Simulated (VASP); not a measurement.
Here is the system:

```xyz
2
Lattice="0.0000 2.9780 2.9780 2.9780 0.0000 2.9780 2.9780 2.9780 0.0000" Properties=species:S:1:pos:R:3 pbc="T T T"
In     0.0000     0.0000     0.0000
P      1.5390     1.4890     1.4890
```

These are PBE GGA, VASP's PBE PAW potentials (set 64) (plane waves; VASP 6.6.1) values and carry that method's errors. Settings: 480 eV cut-off, 8×8×8 Γ-centred mesh, Gaussian smearing of 0.050 eV, potentials In_d P.

Give the force on each atom (eV/Å).

| atom | Fx | Fy | Fz |
|---|---|---|---|
| In1 | 0.361 | 0.000 | 0.000 |
| P2 | -0.361 | 0.000 | 0.000 |

Give the stress tensor in GPa (positive for a compressed cell).

```
 0.07   0.00   0.00
 0.00   0.14  -1.03
 0.00  -1.03   0.14
```
The pressure is its mean diagonal, 0.12 GPa.

The compound is InP in the zinc blende structure. This cell was strained or had an atom moved on purpose.
